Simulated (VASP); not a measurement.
Computed with PBE GGA with spin-orbit coupling, VASP's PBE PAW potentials (set 64) (plane waves; VASP).

VASP ran on this input.

### INCAR
```
# general
SYSTEM       =ZnCu2GeS4
PREC         =Accurate
ENCUT        =300
LREAL        =F
LASPH        =T

# electronic loop
EDIFF        =1E-6
NELM         =100
ALGO         =Normal
LMAXMIX      =4

# smearing
ISMEAR       =-1
SIGMA        =0.1

# functional
GGA          =PE
GGA_COMPAT   =F

# spin
MAGMOM       =24*0.0
LSORBIT      =T
LNONCOLLINEAR=T

# ions
ISIF         =2

# output
LWAVE        =F
LCHARG       =F
LORBIT       =11
```

File KPOINTS:
```
Automatic mesh
0
Gamma
4 4 4
0 0 0
```

POSCAR:
```
ZnCu2GeS4
1
   -2.7011540000     2.7011540000     5.4107700000
    2.7011540000    -2.7011540000     5.4107700000
    2.7011540000     2.7011540000    -5.4107700000
Cu Zn Ge S
2 1 1 4
Direct
  0.0000000000   0.0000000000   0.0000000000
  0.7500000000   0.2500000000   0.5000000000
  0.2500000000   0.7500000000   0.5000000000
  0.5000000000   0.5000000000   0.0000000000
  0.6290000000   0.6280000000   0.5130000000
  0.1150000000   0.1160000000   0.4870000000
  0.3720000000   0.8850000000   0.0010000000
  0.8840000000   0.3710000000   0.9990000000
```

POTCAR, in this order: Cu Zn Ge_d S (PBE.64 set). Program: vasp_ncl.

Output of the run:

OSZICAR:
```
       N       E                     dE             d eps       ncg     rms          rms(c)
DAV:   1     0.695041831087E+03    0.69504E+03   -0.21713E+04  4124   0.189E+03
DAV:   2     0.112373047948E+03   -0.58267E+03   -0.55515E+03  3448   0.609E+02
DAV:   3    -0.211081246445E+02   -0.13348E+03   -0.12836E+03  4174   0.213E+02
DAV:   4    -0.351664491771E+02   -0.14058E+02   -0.13758E+02  4720   0.760E+01
DAV:   5    -0.357250773566E+02   -0.55863E+00   -0.55486E+00  4912   0.169E+01    0.199E+01
DAV:   6    -0.372676721827E+02   -0.15426E+01   -0.51990E+01  5234   0.122E+02    0.148E+01
DAV:   7    -0.328503224553E+02    0.44173E+01   -0.15166E+01  4360   0.111E+02    0.862E+00
DAV:   8    -0.332773619845E+02   -0.42704E+00   -0.95822E+00  5520   0.449E+01    0.586E+00
DAV:   9    -0.331073849173E+02    0.16998E+00   -0.30014E+00  4666   0.327E+01    0.203E+00
DAV:  10    -0.330526831135E+02    0.54702E-01   -0.34717E-01  4808   0.146E+01    0.102E+00
DAV:  11    -0.330411400462E+02    0.11543E-01   -0.91617E-02  5368   0.589E+00    0.449E-01
DAV:  12    -0.330448627099E+02   -0.37227E-02   -0.42462E-02  5128   0.253E+00    0.400E-01
DAV:  13    -0.330434286707E+02    0.14340E-02   -0.99987E-03  5098   0.167E+00    0.162E-01
DAV:  14    -0.330435530618E+02   -0.12439E-03   -0.12220E-03  5056   0.186E-01    0.736E-02
DAV:  15    -0.330435651544E+02   -0.12093E-04   -0.64263E-05  4188   0.899E-02    0.401E-02
DAV:  16    -0.330435506797E+02    0.14475E-04   -0.69298E-05  4344   0.157E-01    0.125E-02
DAV:  17    -0.330435518285E+02   -0.11488E-05   -0.18214E-05  4634   0.398E-02    0.452E-03
DAV:  18    -0.330435517240E+02    0.10450E-06   -0.12590E-06  2800   0.229E-02
   1 F= -.33043552E+02 E0= -.33030554E+02  d E =-.259948E-01  mag=    -0.0000     0.0000     0.0000
```

### OUTCAR
```
------------------------ aborting loop because EDIFF is reached ----------------------------------------
  FORCE on cell =-STRESS in cart. coord.  units (eV):
  Direction    XX          YY          ZZ          XY          YZ          ZX
  --------------------------------------------------------------------------------------
  Total       -2.5771367     -2.5771367     -2.9403465      0.0000001      0.0000000      0.0000000
  in kB      -26.1475062    -26.1475062    -29.8326156      0.0000015      0.0000000      0.0000000
  external PRESSURE =     -27.3758760 kB  Pullay stress =       0.0000000 kB
  volume of cell :      157.91
      direct lattice vectors                 reciprocal lattice vectors
    -2.701154000  2.701154000  5.410770000     0.000000000  0.185106069  0.092408289
     2.701154000 -2.701154000  5.410770000     0.185106069  0.000000000  0.092408289
     2.701154000  2.701154000 -5.410770000     0.185106069  0.185106069  0.000000000
  FREE ENERGIE OF THE ION-ELECTRON SYSTEM (eV)
  ---------------------------------------------------
  free  energy   TOTEN  =       -33.0435517240 eV

  energy  without entropy=      -33.0175569630  energy(sigma->0) =      -33.03055434

 total charge

# of ion       s       p       d       tot
------------------------------------------
    1        0.366   0.358   9.241   9.965
    2        0.365   0.360   9.242   9.968
    3        0.535   0.490   9.789  10.814
    4        1.149   0.948  10.074  12.172
    5        1.332   2.358   0.000   3.690
    6        1.332   2.358   0.000   3.690
    7        1.332   2.358   0.000   3.690
    8        1.332   2.358   0.000   3.690
--------------------------------------------------
tot          7.743  11.591  38.347  57.681

 magnetization (x)

# of ion       s       p       d       tot
------------------------------------------
    1       -0.000   0.000   0.000  -0.000
    2        0.000   0.000   0.000   0.000
    3        0.000   0.000   0.000   0.000
    4        0.000   0.000  -0.000  -0.000
    5        0.000  -0.000   0.000   0.000
    6       -0.000   0.000   0.000  -0.000
    7       -0.000   0.000   0.000   0.000
    8        0.000  -0.000   0.000  -0.000
--------------------------------------------------
tot         -0.000  -0.000   0.000  -0.000

 magnetization (y)

# of ion       s       p       d       tot
------------------------------------------
    1        0.000   0.000   0.000   0.000
    2        0.000  -0.000   0.000   0.000
    3        0.000   0.000  -0.000  -0.000
    4        0.000   0.000   0.000   0.000
    5        0.000  -0.000   0.000  -0.000
    6       -0.000   0.000   0.000   0.000
    7        0.000  -0.000   0.000   0.000
    8       -0.000   0.000   0.000  -0.000
--------------------------------------------------
tot          0.000   0.000   0.000   0.000

 magnetization (z)

# of ion       s       p       d       tot
------------------------------------------
    1        0.000   0.000  -0.000  -0.000
    2        0.000   0.000  -0.000   0.000
    3       -0.000   0.000  -0.000   0.000
    4       -0.000   0.000  -0.000  -0.000
    5        0.000  -0.000   0.000  -0.000
    6        0.000  -0.000   0.000  -0.000
    7        0.000  -0.000   0.000  -0.000
    8        0.000  -0.000   0.000  -0.000
--------------------------------------------------
tot          0.000  -0.000  -0.000  -0.000

 Ion:    1  E_soc:     -0.0118823

 Ion:    2  E_soc:     -0.0118330

 Ion:    3  E_soc:     -0.0083607

 Ion:    4  E_soc:     -0.0150273

 Ion:    5  E_soc:     -0.0018578

 Ion:    6  E_soc:     -0.0018578

 Ion:    7  E_soc:     -0.0018578

 Ion:    8  E_soc:     -0.0018578
```
(Selected blocks of OUTCAR.)

At this cut-off the stress carries a Pulay error, which pulls relaxed volumes low.

The structure was generated: ZnCu2GeS4 was put into an ordered model structure, which need not be its known phase. The cell was not relaxed at this level. The k-mesh is coarse (spacing up to 0.41 per Å, 2π included), so the numbers may not be converged in it. The run is one of a series of settings (GGA_COMPAT = .FALSE., LNONCOLLINEAR = .TRUE., LSORBIT = .TRUE., MAGMOM = 0.0 0.0 0.0 0.0 0.0 0.0 0.0 0.0 0.0 0.0 0.0 0.0 0.0 0.0 0.0 0.0 0.0 0.0 0.0 0.0 0.0 0.0 0.0 0.0, program vasp_ncl against the base run), some of them coarse on purpose.
